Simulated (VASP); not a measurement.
OSZICAR of a VASP run on C$_{108}$Si$_{107}$:

### OSZICAR
```
...
RMM:  23    -0.161992385308E+04   -0.43793E-04   -0.14033E-04  2030   0.127E-02    0.165E-02
RMM:  24    -0.161992388521E+04   -0.32125E-04   -0.30447E-04  2213   0.163E-02    0.132E-02
RMM:  25    -0.161992388759E+04   -0.23834E-05   -0.23108E-05  1404   0.602E-03
   1 F= -.16199239E+04 E0= -.16199231E+04  d E =-.161992E+04  mag=     1.0000
       N       E                     dE             d eps       ncg     rms          rms(c)
DAV:   1    -0.162050988929E+04   -0.58600E+00   -0.10728E+02  2256   0.140E+01    0.337E+00
RMM:   2    -0.162066952489E+04   -0.15964E+00   -0.31984E+00  2160   0.239E+00    0.171E+00
RMM:   3    -0.162065320806E+04    0.16317E-01   -0.50382E-01  2174   0.933E-01    0.110E+00
RMM:   4    -0.162064658295E+04    0.66251E-02   -0.15188E-01  2181   0.446E-01    0.578E-01
RMM:   5    -0.162064795821E+04   -0.13753E-02   -0.33575E-02  2235   0.228E-01    0.291E-01
RMM:   6    -0.162064833271E+04   -0.37450E-03   -0.70947E-03  2262   0.110E-01    0.163E-01
RMM:   7    -0.162064843724E+04   -0.10453E-03   -0.19000E-03  2169   0.548E-02    0.465E-02
RMM:   8    -0.162064847652E+04   -0.39278E-04   -0.45210E-04  2369   0.259E-02    0.249E-02
RMM:   9    -0.162064847816E+04   -0.16428E-05   -0.93060E-05  2084   0.117E-02
   2 F= -.16206485E+04 E0= -.16206474E+04  d E =-.724591E+00  mag=     1.0000
       N       E                     dE             d eps       ncg     rms          rms(c)
DAV:   1    -0.162078804648E+04   -0.13957E+00   -0.92810E+00  2256   0.418E+00    0.955E-01
RMM:   2    -0.162080029459E+04   -0.12248E-01   -0.26844E-01  2160   0.692E-01    0.508E-01
RMM:   3    -0.162079923835E+04    0.10562E-02   -0.44472E-02  2179   0.274E-01    0.345E-01
RMM:   4    -0.162079833387E+04    0.90448E-03   -0.12060E-02  2180   0.126E-01    0.189E-01
RMM:   5    -0.162079839653E+04   -0.62664E-04   -0.30399E-03  2205   0.679E-02    0.829E-02
RMM:   6    -0.162079843737E+04   -0.40842E-04   -0.62685E-04  2251   0.330E-02    0.459E-02
RMM:   7    -0.162079844873E+04   -0.11361E-04   -0.16385E-04  2138   0.162E-02    0.138E-02
RMM:   8    -0.162079845253E+04   -0.37976E-05   -0.40596E-05  1588   0.763E-03
   3 F= -.16207985E+04 E0= -.16207975E+04  d E =-.874565E+00  mag=     1.0000
       N       E                     dE             d eps       ncg     rms          rms(c)
DAV:   1    -0.162100474635E+04   -0.20630E+00   -0.34730E+01  2232   0.774E+00    0.156E+00
RMM:   2    -0.162102076045E+04   -0.16014E-01   -0.46939E-01  2160   0.891E-01    0.729E-01
RMM:   3    -0.162101770129E+04    0.30592E-02   -0.79656E-02  2163   0.357E-01    0.426E-01
RMM:   4    -0.162101942230E+04   -0.17210E-02   -0.21855E-02  2187   0.172E-01    0.210E-01
RMM:   5    -0.162101973868E+04   -0.31638E-03   -0.39313E-03  2276   0.758E-02    0.113E-01
RMM:   6    -0.162101977135E+04   -0.32674E-04   -0.73277E-04  2210   0.352E-02    0.512E-02
RMM:   7    -0.162101979383E+04   -0.22478E-04   -0.19473E-04  2175   0.173E-02    0.164E-02
RMM:   8    -0.162101979645E+04   -0.26227E-05   -0.47896E-05  1666   0.842E-03
   4 F= -.16210198E+04 E0= -.16210191E+04  d E =-.221344E+00  mag=     1.0000
       N       E                     dE             d eps       ncg     rms          rms(c)
DAV:   1    -0.162102813775E+04   -0.83439E-02   -0.21755E+00  2268   0.193E+00    0.400E-01
RMM:   2    -0.162102908725E+04   -0.94950E-03   -0.28966E-02  2160   0.222E-01    0.185E-01
RMM:   3    -0.162102891800E+04    0.16925E-03   -0.50099E-03  2160   0.900E-02    0.113E-01
RMM:   4    -0.162102903031E+04   -0.11231E-03   -0.13728E-03  2192   0.428E-02    0.632E-02
RMM:   5    -0.162102905070E+04   -0.20389E-04   -0.26420E-04  2240   0.195E-02    0.331E-02
RMM:   6    -0.162102905574E+04   -0.50412E-05   -0.50802E-05  1771   0.933E-03
   5 F= -.16210291E+04 E0= -.16210284E+04  d E =-.230603E+00  mag=     1.0000
       N       E                     dE             d eps       ncg     rms          rms(c)
DAV:   1    -0.162112366371E+04   -0.94613E-01   -0.26287E+01  2232   0.667E+00    0.139E+00
RMM:   2    -0.162113832317E+04   -0.14659E-01   -0.37623E-01  2160   0.805E-01    0.684E-01
RMM:   3    -0.162113717113E+04    0.11520E-02   -0.62663E-02  2178   0.317E-01    0.447E-01
RMM:   4    -0.162113689943E+04    0.27171E-03   -0.18571E-02  2205   0.153E-01    0.198E-01
RMM:   5    -0.162113725051E+04   -0.35108E-03   -0.42355E-03  2264   0.763E-02    0.989E-02
RMM:   6    -0.162113732222E+04   -0.71704E-04   -0.69940E-04  2235   0.349E-02    0.480E-02
RMM:   7    -0.162113733974E+04   -0.17523E-04   -0.20073E-04  2160   0.172E-02    0.184E-02
RMM:   8    -0.162113734376E+04   -0.40166E-05   -0.47614E-05  1659   0.836E-03
   6 F= -.16211373E+04 E0= -.16211369E+04  d E =-.108288E+00  mag=     1.0000
       N       E                     dE             d eps       ncg     rms          rms(c)
DAV:   1    -0.162113744025E+04   -0.10051E-03   -0.27237E-02  2496   0.213E-01    0.463E-02
RMM:   2    -0.162113745983E+04   -0.19572E-04   -0.40350E-04  2160   0.263E-02    0.226E-02
RMM:   3    -0.162113746043E+04   -0.60990E-06   -0.69320E-05  1868   0.105E-02    0.152E-02
RMM:   4    -0.162113746074E+04   -0.30658E-06   -0.18190E-05  1342   0.486E-03
   7 F= -.16211375E+04 E0= -.16211371E+04  d E =-.108405E+00  mag=     1.0000
       N       E                     dE             d eps       ncg     rms          rms(c)
DAV:   1    -0.162117001808E+04   -0.32558E-01   -0.73638E+00  2292   0.367E+00    0.752E-01
RMM:   2    -0.162117318890E+04   -0.31708E-02   -0.11097E-01  2160   0.445E-01    0.370E-01
RMM:   3    -0.162117291224E+04    0.27666E-03   -0.19530E-02  2164   0.180E-01    0.237E-01
RMM:   4    -0.162117283612E+04    0.76122E-04   -0.57575E-03  2197   0.854E-02    0.112E-01
RMM:   5    -0.162117294254E+04   -0.10642E-03   -0.13299E-03  2297   0.420E-02    0.569E-02
RMM:   6    -0.162117295759E+04   -0.15055E-04   -0.21615E-04  2202   0.191E-02    0.293E-02
RMM:   7    -0.162117295897E+04   -0.13823E-05   -0.60111E-05  1840   0.961E-03
   8 F= -.16211730E+04 E0= -.16211727E+04  d E =-.354982E-01  mag=     1.0000
       N       E                     dE             d eps       ncg     rms          rms(c)
DAV:   1    -0.162117301561E+04   -0.58014E-04   -0.11462E-02  2580   0.144E-01    0.304E-02
RMM:   2    -0.162117302188E+04   -0.62702E-05   -0.18332E-04  2160   0.181E-02    0.144E-02
RMM:   3    -0.162117302212E+04   -0.24561E-06   -0.35025E-05  1540   0.754E-03    0.916E-03
RMM:   4    -0.162117302264E+04   -0.52225E-06   -0.90859E-06  1298   0.349E-03
   9 F= -.16211730E+04 E0= -.16211727E+04  d E =-.355619E-01  mag=     1.0000
       N       E                     dE             d eps       ncg     rms          rms(c)
DAV:   1    -0.162118574626E+04   -0.12724E-01   -0.35786E+00  2256   0.265E+00    0.475E-01
RMM:   2    -0.162118785537E+04   -0.21091E-02   -0.54457E-02  2160   0.315E-01    0.231E-01
RMM:   3    -0.162118746687E+04    0.38850E-03   -0.10162E-02  2177   0.126E-01    0.134E-01
RMM:   4    -0.162118750933E+04   -0.42460E-04   -0.26043E-03  2224   0.589E-02    0.759E-02
RMM:   5    -0.162118754762E+04   -0.38286E-04   -0.48095E-04  2231   0.269E-02    0.362E-02
RMM:   6    -0.162118755682E+04   -0.92018E-05   -0.10579E-04  2140   0.129E-02    0.185E-02
RMM:   7    -0.162118755875E+04   -0.19314E-05   -0.23336E-05  1366   0.615E-03
  10 F= -.16211876E+04 E0= -.16211873E+04  d E =-.145361E-01  mag=     1.0000
       N       E                     dE             d eps       ncg     rms          rms(c)
DAV:   1    -0.162118756876E+04   -0.11943E-04   -0.29525E-03  2448   0.763E-02    0.140E-02
RMM:   2    -0.162118757003E+04   -0.12706E-05   -0.42719E-05  1644   0.882E-03    0.687E-03
RMM:   3    -0.162118756944E+04    0.59472E-06   -0.69276E-06  1281   0.338E-03    0.419E-03
RMM:   4    -0.162118756932E+04    0.11807E-06   -0.16474E-06  1168   0.150E-03
  11 F= -.16211876E+04 E0= -.16211873E+04  d E =-.145467E-01  mag=     1.0000
       N       E                     dE             d eps       ncg     rms          rms(c)
DAV:   1    -0.162119208014E+04   -0.45107E-02   -0.10702E+00  2256   0.148E+00    0.272E-01
RMM:   2    -0.162119280067E+04   -0.72053E-03   -0.18552E-02  2160   0.185E-01    0.133E-01
RMM:   3    -0.162119269730E+04    0.10337E-03   -0.33832E-03  2184   0.737E-02    0.809E-02
RMM:   4    -0.162119268426E+04    0.13044E-04   -0.89437E-04  2228   0.340E-02    0.438E-02
RMM:   5    -0.162119269172E+04   -0.74600E-05   -0.17262E-04  2191   0.165E-02    0.190E-02
RMM:   6    -0.162119269527E+04   -0.35573E-05   -0.39666E-05  1583   0.801E-03
  12 F= -.16211927E+04 E0= -.16211924E+04  d E =-.512595E-02  mag=     1.0000
       N       E                     dE             d eps       ncg     rms          rms(c)
DAV:   1    -0.162119269582E+04   -0.41017E-05   -0.53070E-05  2172   0.106E-02    0.456E-03
RMM:   2    -0.162119269631E+04   -0.49543E-06   -0.49114E-06  1243   0.313E-03    0.284E-03
RMM:   3    -0.162119269639E+04   -0.75001E-07   -0.52116E-07   761   0.124E-03    0.188E-03
RMM:   4    -0.162119269640E+04   -0.10012E-07   -0.46493E-08   345   0.868E-04
  13 F= -.16211927E+04 E0= -.16211924E+04  d E =-.512708E-02  mag=     1.0000
       N       E                     dE             d eps       ncg     rms          rms(c)
DAV:   1    -0.162119428675E+04   -0.15904E-02   -0.34619E-01  2256   0.849E-01    0.159E-01
RMM:   2    -0.162119459563E+04   -0.30888E-03   -0.65653E-03  2160   0.110E-01    0.742E-02
RMM:   3    -0.162119456930E+04    0.26329E-04   -0.11844E-03  2198   0.432E-02    0.423E-02
RMM:   4    -0.162119456053E+04    0.87722E-05   -0.26536E-04  2190   0.198E-02    0.219E-02
RMM:   5    -0.162119456926E+04   -0.87266E-05   -0.53175E-05  1792   0.936E-03
  14 F= -.16211946E+04 E0= -.16211943E+04  d E =-.187286E-02  mag=     1.0000
```

Question: Which electronic solver shows in the log?

Answer: Both blocked Davidson (DAV) and RMM-DIIS (RMM): from the second ionic step on, each opens with one Davidson step and goes on with RMM-DIIS. The INCAR had ALGO = Fast.

Question: How was spin treated?

Answer: Collinear spin (ISPIN = 2): the summary line carries one mag value, 1.00 μB in the cell.

Question: Can the final energy be trusted as converged?

Answer: The run converged. It stopped with EDIFF = 1E-5, NELM = 100, NSW = 50 and EDIFFG = -0.03 after 14 ionic steps (PBE GGA, plane waves, VASP's PBE PAW potentials (set 64)).  The cell is charged, with a uniform compensating background. The supercell is sampled at Γ alone, which is coarse: total energies, pressure and levels can be off, energies of defects by several tenths of an eV.

The cell is a supercell with a defect, built from SiC (zinc blende): vac_Si, charge +1. The total moment is imposed (NUPDOWN), so this need not be the lowest spin state.
